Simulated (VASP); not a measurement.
Method: PBE GGA, VASP's PBE PAW potentials (set 64) (plane waves; VASP 6.6.1).

VASP ran on this input.

**KPOINTS**
```
K-points
0
Gamma
5 4 1
```

**INCAR**
```
! general
SYSTEM =PbS(110) slab
PREC   =Normal
ENCUT  =400
LREAL  =F
LASPH  =T

! electronic loop
EDIFF  =1E-6
NELM   =100
NELMIN =4
ALGO   =Normal
LMAXMIX=4

! smearing
ISMEAR =0
SIGMA  =0.05

! functional
GGA    =PE

! output
LWAVE  =F
LCHARG =F
LORBIT =11
LVHAR  =T

! other
LDIPOL =T
IDIPOL =3
DIPOL  =0.5 0.5 0.5
```

**POSCAR**
```
PbS(110) slab
1
    4.2466540690     0.0000000000     0.0000000000
    0.0000000000     6.0056761798     0.0000000000
    0.0000000000     0.0000000000    27.9058121569
Pb S
6 6
Direct
  0.0000000000   0.0000000000   0.3077170709
  0.5000000000   0.5000000000   0.3776018230
  0.0000000000   0.0000000000   0.4643259545
  0.5000000000   0.5000000000   0.5356740455
  0.0000000000   0.0000000000   0.6223981770
  0.5000000000   0.5000000000   0.6922829291
  0.5000000000   0.0000000000   0.3708760204
  0.0000000000   0.5000000000   0.3139068899
  0.5000000000   0.0000000000   0.5294071257
  0.0000000000   0.5000000000   0.4705928743
  0.5000000000   0.0000000000   0.6860931101
  0.0000000000   0.5000000000   0.6291239796
```

POTCAR, in this order: Pb_d S (PBE.64 set). Program: vasp_std. Read from the step before: WAVECAR.

Output of the run:

**OSZICAR**
```
       N       E                     dE             d eps       ncg     rms          rms(c)
DAV:   1    -0.517331776794E+02   -0.51733E+02   -0.56009E-05  1824   0.272E-02    0.946E-03
DAV:   2    -0.517331719913E+02    0.56882E-05   -0.20191E-05  1392   0.221E-02    0.700E-03
DAV:   3    -0.517331719055E+02    0.85774E-07   -0.50008E-06  1264   0.688E-03    0.623E-03
DAV:   4    -0.517331719637E+02   -0.58242E-07   -0.46172E-07   864   0.420E-03
   1 F= -.51733172E+02 E0= -.51733172E+02  d E =-.145857E-12
```

**OUTCAR**
```
------------------------ aborting loop because EDIFF is reached ----------------------------------------
  FORCE on cell =-STRESS in cart. coord.  units (eV):
  Direction    XX          YY          ZZ          XY          YZ          ZX
  --------------------------------------------------------------------------------------
  Total       -1.2285605     -0.9496697      0.5229845      0.0000000      0.0000000      0.0000000
  in kB       -2.7656910     -2.1378622      1.1773238      0.0000000      0.0000000      0.0000000
  external PRESSURE =      -1.2420765 kB  Pullay stress =       0.0000000 kB
  volume of cell :      711.71
      direct lattice vectors                 reciprocal lattice vectors
     4.246654069  0.000000000  0.000000000     0.235479505  0.000000000  0.000000000
     0.000000000  6.005676180  0.000000000     0.000000000  0.166509144  0.000000000
     0.000000000  0.000000000 27.905812157     0.000000000  0.000000000  0.035834829
 POSITION                                       TOTAL-FORCE (eV/Angst)
 -----------------------------------------------------------------------------------
      0.00000      0.00000      8.58709         0.000000      0.000000     -0.011024
      2.12333      3.00284     10.53729         0.000000      0.000000     -0.009740
      0.00000      0.00000     12.95739         0.000000      0.000000     -0.013001
      2.12333      3.00284     14.94842         0.000000      0.000000      0.013001
      0.00000      0.00000     17.36853         0.000000      0.000000      0.009740
      2.12333      3.00284     19.31872         0.000000      0.000000      0.011024
      2.12333      0.00000     10.34960         0.000000      0.000000      0.009434
      0.00000      3.00284      8.75983         0.000000      0.000000     -0.045406
      2.12333      0.00000     14.77354         0.000000      0.000000      0.006005
      0.00000      3.00284     13.13228         0.000000      0.000000     -0.006005
      2.12333      0.00000     19.14599         0.000000      0.000000      0.045406
      0.00000      3.00284     17.55622         0.000000      0.000000     -0.009434
 -----------------------------------------------------------------------------------
    total drift:                                0.000000     -0.000000      0.000000
  FREE ENERGIE OF THE ION-ELECTRON SYSTEM (eV)
  ---------------------------------------------------
  free  energy   TOTEN  =       -51.7331719637 eV

  energy  without entropy=      -51.7331719637  energy(sigma->0) =      -51.73317196

 total charge

# of ion       s       p       d       tot
------------------------------------------
    1        1.448   0.553   9.835  11.837
    2        1.470   0.540   9.841  11.851
    3        1.471   0.524   9.840  11.836
    4        1.471   0.524   9.840  11.836
    5        1.470   0.540   9.841  11.851
    6        1.448   0.553   9.835  11.837
    7        1.348   2.336   0.000   3.684
    8        1.349   2.331   0.000   3.680
    9        1.350   2.333   0.000   3.683
   10        1.350   2.333   0.000   3.683
   11        1.349   2.331   0.000   3.680
   12        1.348   2.336   0.000   3.684
--------------------------------------------------
tot         16.873  17.234  59.034  93.142
```
(Selected blocks of OUTCAR.)

The run did not end as a converged relaxation.

The cell is a thin slab with vacuum, built from PbS (rock salt): (110) face.
